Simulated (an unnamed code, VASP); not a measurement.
# PtSeS in two plane-wave programs, part 3 of 3

Wanted: the spread between two codes on one cell, functional and k mesh. The cell is taken from a series of runs on this material, whose earlier steps may have relaxed, scaled, displaced or heated it; both programs get it as it stands.

VASP 6.6.1 and the unnamed code.

So far: VASP: zone-centre phonons, PBEsol, pair 1; the unnamed code: zone-centre phonons, PBEsol, pair 1; Side by side; VASP: zone-centre phonons, PBEsol, pair 2; the unnamed code: zone-centre phonons, PBEsol, pair 2; Differences.

## Step 8: unnamed code: zone-centre phonons, PBEsol, pair 3

Level of this step: the unnamed code beside VASP: Kohn-Sham DFT, plane waves, PBEsol (unnamed code).

Second derivatives magnify differences that forces hide, and they need a tight electronic threshold.

The cell is taken from a series of runs on this material, whose earlier steps may have relaxed, scaled, displaced or heated it; both programs get it as it stands.

The input, input.yaml:

```yaml
crystal:
  lattice:
    - [3.507502211, 0.0, 0.0]
    - [-1.7537511055, 3.1315319779, 0.0]
    - [0.0, 0.0, 30.0]
  atoms:
    - { symbol: Pt, position: [-0.000265652, -0.000531304, 0.3337965988] }
    - { symbol: S, position: [0.3299341214, 0.6598682427, 0.374483974] }
    - { symbol: Se, position: [0.6703315305, 0.3406630611, 0.2883860939] }
  periodic: [true, true, false]
kpoints:
  mp_grid: { grid: [9, 9, 1] }
hamiltonian:
  xc: pbesol
  pseudopotentials: { kind: paw, paw: { folder: soft_1 }, xc_functional: pbe }
scf:
  occupations: { method: fixed }
output:
  eigenvalues: true
phonons:
  method: dfpt
```

Started as:

```console
> dft run input.yaml --threads 4 --pin off --max-ram 16384MiB --backend cpu --events-out ev --progress --plain --runs-dir out
```

Numbers of over 12 decimals in the logs are rounded to 6 here.

The log of the run:

```text
zone centre: on kpoints.mp_grid the ground state, and the responses unless they are solved on pairs of k-points, stand on 25 of the mesh's 81 k-points, reduced under 2 symmetry operations, with k and −k counted as one. Each operation leaves every solved displacement unchanged or reverses it
[...]
Crystal: 3 atoms, lattice volume = 329.516 Å³
[...]
k-point 2: bands = [... 16 lower, -8.2341, -6.5441, -6.1507, -6.0477, -4.4324, -3.1847, -0.1385, 0.3407]
  k-point 24: bands = [... 16 lower, -8.0202, -7.7814, -7.2343, -6.1558, -4.3983, -3.3975, 0.4002, 1.0629]
[...]
ASR residual: 3.191e-4 → 0.000e0 eV/Å²; symmetrization residual: 1.207e-5 eV/Å²
  ASR residual per site (eV/Å²): 3.19e-4 6.95e-5 7.35e-5
  Γ frequencies (cm⁻¹): 0.00 0.00 0.00 208.94 210.83 224.74 299.56 307.78 324.66
[...]
[key lines of the parts left out:]
SCF converged after 14 iterations
Free energy (F): -18695.574985 eV
Fermi energy:    -5.874017 eV
```

Elapsed: 64 s, on 4 threads of Arm Neoverse V2, shared host; peak memory 1.1 GiB.

## Step 9: VASP: zone-centre phonons, PBEsol, pair 3

The same cell, functional and mesh now go to VASP, with its own data sets.

The input, INCAR:

```
SYSTEM = PtSeS
PREC = Accurate
ENCUT = 500
EDIFF = 1E-08
NELM = 120
ISMEAR = 0
SIGMA = 0.01
LREAL = .FALSE.
ALGO = Normal
GGA = PS
NBANDS = 17
LASPH = .TRUE.
LORBIT = 11
LWAVE = .FALSE.
LCHARG = .FALSE.
ISIF = 2
IBRION = 8
GGA_COMPAT = .FALSE.
EFERMI = MIDGAP
NELMDL = -8
KPAR = 2
```

The input, POSCAR:

```
PtSeS
1.0
    3.5075022110      0.0000000000      0.0000000000
   -1.7537511055      3.1315319779      0.0000000000
    0.0000000000      0.0000000000     30.0000000000
Pt S Se
1 1 1
Direct
    0.9997343480      0.9994686960      0.3337965988
    0.3299341214      0.6598682427      0.3744839740
    0.6703315305      0.3406630611      0.2883860939
```

The input, KPOINTS:

```
Automatic mesh
0
Gamma
9 9 1
0 0 0
```

PAW data sets: Pt, S and Se (PBE family, release 64).

Started as:

```console
> mpirun -np 2 vasp_std
```

The log of the run:

```text
[... set-up lines as in an earlier step ...]
 entering main loop
       N       E                     dE             d eps       ncg     rms          rms(c)
DAV:   1     0.173905123387E+03    0.17391E+03   -0.67947E+03   850   0.880E+02
DAV:   2     0.211667234106E+01   -0.17179E+03   -0.16171E+03  1388   0.162E+02
DAV:   3    -0.171126987885E+02   -0.19229E+02   -0.18957E+02  1135   0.694E+01
DAV:   4    -0.174337845192E+02   -0.32109E+00   -0.32054E+00  1143   0.107E+01
[...]
DAV:  30    -0.162825315915E+02   -0.41436E-07    0.12687E-10   852   0.420E-05    0.180E-05
DAV:  31    -0.162825316078E+02   -0.16261E-07    0.31747E-10   913   0.263E-05    0.150E-05
DAV:  32    -0.162825316157E+02   -0.79397E-08    0.33810E-10   874   0.205E-05
   1 F= -.16282532E+02 E0= -.16282532E+02  d E =0.000000E+00
 Linear response reoptimize wavefunctions to high precision
DAV:   1    -0.162825316170E+02   -0.12874E-08    0.37613E-10   987   0.888E-06
DAV:   2    -0.162825316171E+02   -0.18190E-10    0.38197E-10   886   0.247E-06
 Linear response DOF=           9
 Linear response progress:
[...]
RMM:   9    -0.740870137154E-01    0.22386E-06   -0.10861E-09  1552   0.145E-04    0.386E-05
RMM:  10    -0.740869912309E-01    0.22485E-07    0.30352E-09  1518   0.719E-05    0.976E-06
RMM:  11    -0.740869987145E-01   -0.74836E-08    0.21674E-08  1586   0.283E-05    0.445E-06
 first order change of Fermi-energy   0.10738E+01
 force on displaced ion       3 direction 2 :   0.000  -9.632   0.065
 Linear response progress:
  Degree of freedom:   9/  9
       N       E                     dE             d eps       ncg     rms          rms(c)
RMM:   1    -0.119674659949E+00   -0.11967E+00    0.54096E-02  1976   0.146E+00
RMM:   2    -0.118977177633E+00    0.69748E-03   -0.21917E-03  1370   0.253E-01    0.189E-01
RMM:   3    -0.118767584089E+00    0.20959E-03   -0.21281E-04  1539   0.716E-02    0.116E-01
RMM:   4    -0.118735311505E+00    0.32273E-04   -0.21376E-04  1552   0.642E-02    0.479E-02
[...]
RMM:  17    -0.118722719410E+00   -0.12933E-07   -0.53299E-08  1621   0.357E-05    0.418E-06
RMM:  18    -0.118722733068E+00   -0.13658E-07    0.33083E-09  1622   0.329E-05    0.206E-06
RMM:  19    -0.118722740976E+00   -0.79083E-08   -0.41802E-08  1538   0.214E-05    0.196E-06
 first order change of Fermi-energy  -0.33498E+00
 force on displaced ion       3 direction 3 :  -0.000   0.063 -11.022
 Linear response finished
```

From OUTCAR (step 9):

```text
  Total        1.6108565      0.4405136     -0.0283437      0.0000000     -0.0001858      0.0000000
  in kB        7.8323372      2.1418738     -0.1378135      0.0000000     -0.0009034      0.0000000
  external PRESSURE =       3.2787992 kB  Pullay stress =       0.0000000 kB

 POSITION                                       TOTAL-FORCE (eV/Angst)
 -----------------------------------------------------------------------------------
      1.75375      3.12987     10.01390         0.000000      0.000284      0.024795
      0.00000      2.06640     11.23452        -0.000000     -0.000271     -0.015583
      1.75375      1.06680      8.65158         0.000000     -0.000012     -0.009212
 -----------------------------------------------------------------------------------
    total drift:                               -0.000000      0.000095     -0.000025

[... 2 further parts left out ...]
```

## Step 10: Differences

What differs besides the data sets and the points named for the pairs above, as far as they apply: the data sets hold 40 valence electrons in the unnamed code (on its PAW soft_1 files) and 22 in VASP. Total energies have different zeros and are not compared.

The two programs side by side:

```
             quantity  unnamed  VASP  difference
optical mode 1 (cm⁻¹)   208.9  209.5     -0.25 %
optical mode 2 (cm⁻¹)   210.8  211.3     -0.23 %
optical mode 3 (cm⁻¹)   224.7  225.8     -0.47 %
optical mode 4 (cm⁻¹)   299.6  299.6     +0.00 %
optical mode 5 (cm⁻¹)   307.8  307.7     +0.02 %
optical mode 6 (cm⁻¹)   324.7  324.9     -0.07 %
```

Modes are paired by rising frequency, not by their patterns, so a pair may set unlike modes beside each other; they are those without the splitting of longitudinal modes. Where the cell holds vacuum, a pressure given here is an average over it and none of the material.

## Step 11: Outcome

* r.m.s. difference of the optical zone-centre modes, each program's sorted by frequency (zone-centre phonons, PBEsol, pair 1): 0.59 cm⁻¹
* difference in optical mode 3 (zone-centre phonons, PBEsol, pair 1): -0.5 %
* r.m.s. difference of the optical zone-centre modes, each program's sorted by frequency (zone-centre phonons, PBEsol, pair 2): 0.53 cm⁻¹
* r.m.s. difference of the optical zone-centre modes, each program's sorted by frequency (zone-centre phonons, PBEsol, pair 3): 0.53 cm⁻¹

What this shows: The r.m.s. difference of the optical zone-centre modes, each program's sorted by frequency is 0.59 cm⁻¹ (zone-centre phonons, PBEsol, pair 1). The data sets hold unlike numbers of valence electrons (40 in the unnamed code and 22 in VASP), so part of the differences may come from the potentials. Among the rows given in per cent, the largest difference of the zone-centre phonons, PBEsol, pair 1 pair is in optical mode 3, -0.5 %. How closely two codes agree says nothing of how well the functional describes the real material.

[Lines on the potential files, build, host, timing and source positions are cut from VASP's logs without a mark.]

[Logs are printed without paths, hosts, clocks, repeated set-up lines and the standing remarks that a program may print on its own settings, such as how far it seeks lower states.]

[Hosts, paths, dates, database ids (printed as entryN), source tags and the programs' standing remarks are cut or masked in the printed files.]

[VASP runs that did not converge can be left out without a line of their own.]
